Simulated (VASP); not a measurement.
A convergence study with VASP on Ni3Al (space group no. 221 when undisturbed): a few settings are varied, all else stays as given below, so the limit is that of these other settings. One atom is moved off its site, so that forces are finite.

```xyz
4
Lattice="3.5878 0.0000 0.0000 0.0000 3.5878 0.0000 0.0000 0.0000 3.5878" Properties=species:S:1:pos:R:3 pbc="T T T"
Al     0.0000     0.0000     0.0500
Ni     0.0000     1.7939     1.7939
Ni     1.7939     0.0000     1.7939
Ni     1.7939     1.7939     0.0000
```
Starting moments (μB, in the order of the record's atoms Al Ni Ni Ni): 0.0 0.5 0.5 0.5.

Calculation: PBE GGA, VASP's PBE PAW potentials (set 64) (plane waves; VASP). The last row used: 300 eV cut-off, 9×9×9 Γ-centred mesh, Gaussian smearing of 0.10 eV, potentials Al Ni.

```tsv
setting	E (eV/atom)	pressure (GPa)	moment (μB)	irreducible k-points
NBANDS = 17	-5.4756	-3.10	0.664	75
NBANDS = 18	-5.4760	-2.99	0.692	75
NBANDS = 19	-5.4764	-3.03	0.720	75
NBANDS = 20	-5.4764	-2.85	0.719	75
NBANDS = 21	-5.4764	-2.89	0.719	75
NBANDS = 23	-5.4764	-2.92	0.719	75
NBANDS = 27	-5.4764	-2.96	0.719	75
NBANDS = 33	-5.4764	-3.03	0.720	75
NBANDS = 49	-5.4764	-2.96	0.720	75
```

VASP warned of too few bands at NBANDS = 17; NBANDS = 18; NBANDS = 19. From NBANDS = 20 on, energy and moment stand still, while the pressure still moves between -2.85 and -3.03 GPa: it falls steadily up to NBANDS = 33 and is back at -2.96 GPa at NBANDS = 49. These rows don't settle its second digit, nor show why it moves.

Left out are rungs that failed or repeat a setting and relaxations that didn't move; long series are thinned to 24 rows.

The structure is a typed Ni3Al crystal (space group no. 221). The cell was not relaxed at this level, it is distorted from the ideal structure. The spin order is the one that the start imposed; others were not tried in this run.
